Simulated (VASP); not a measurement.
A convergence study with VASP on MnSb (NiAs type): one setting is varied, all else stays as given below, so the limit is that of these other settings. Each run relaxes cell and ions; the cell shown is the tightest run's result. The basis is that of the starting cell, so low cut-offs carry a Pulay error.

```
CELL_PARAMETERS angstrom
      2.04642    -3.54451     0.00000
      2.04642     3.54451     0.00000
      0.00000     0.00000     5.59611
ATOMIC_POSITIONS crystal
  Mn 0.00000 0.00000 0.50000
  Mn 0.00000 0.00000 0.00000
  Sb 0.33333 0.66667 0.25000
  Sb 0.66667 0.33333 0.75000
```
Starting moments (μB, in the order of the record's atoms Mn Mn Sb Sb): 3.6 3.6 0.0 0.0.

Level of theory: PBE GGA, VASP's PBE PAW potentials (set 64) (plane waves; VASP). The tightest run used: 700 eV cut-off, 8×8×5 Γ-centred mesh, first-order Methfessel-Paxton smearing of 0.10 eV, potentials Mn_pv Sb.

The moments were started parallel, and other spin orders were not tried in this run.

The reference is ENCUT = 700, which took about 10 core-minutes. Costs are core time on shared hosts, one run each; read them as rough ratios.

### Question
Of the settings ENCUT = 200; ENCUT = 250; ENCUT = 300; ENCUT = 350; ENCUT = 400; ENCUT = 450; ENCUT = 500; ENCUT = 550; ENCUT = 600; ENCUT = 650; ENCUT = 700, which is the lowest that keeps the difference from the reference in relaxed volume (Å³/atom) within 0.05 from there on, and what does it cost?

### Answer
ENCUT = 450; its cost over the reference is about 1/2.
```json
[
 {"setting": "ENCUT = 200", "difference in relaxed volume (Å³/atom)": "4.314", "cost over the reference": "about 1/2"},
 {"setting": "ENCUT = 250", "difference in relaxed volume (Å³/atom)": "1.137", "cost over the reference": "about 1/3"},
 {"setting": "ENCUT = 300", "difference in relaxed volume (Å³/atom)": "0.008", "cost over the reference": "about 1/3"},
 {"setting": "ENCUT = 350", "difference in relaxed volume (Å³/atom)": "0.083", "cost over the reference": "about 1/2"},
 {"setting": "ENCUT = 400", "difference in relaxed volume (Å³/atom)": "0.104", "cost over the reference": "about 1/2"},
 {"setting": "ENCUT = 450", "difference in relaxed volume (Å³/atom)": "0.040", "cost over the reference": "about 1/2"},
 {"setting": "ENCUT = 500", "difference in relaxed volume (Å³/atom)": "0.001", "cost over the reference": "within a factor of 2"},
 {"setting": "ENCUT = 550", "difference in relaxed volume (Å³/atom)": "0.003", "cost over the reference": "within a factor of 2"},
 {"setting": "ENCUT = 600", "difference in relaxed volume (Å³/atom)": "0.003", "cost over the reference": "within a factor of 2"},
 {"setting": "ENCUT = 650", "difference in relaxed volume (Å³/atom)": "0.004", "cost over the reference": "within a factor of 2"},
 {"setting": "ENCUT = 700", "difference in relaxed volume (Å³/atom)": "0.000", "cost over the reference": "reference"}
]
```

Left out are rungs that failed or repeat a setting and relaxations that didn't move; long series are thinned to 24 rows.

The compound is MnSb in the NiAs type structure.
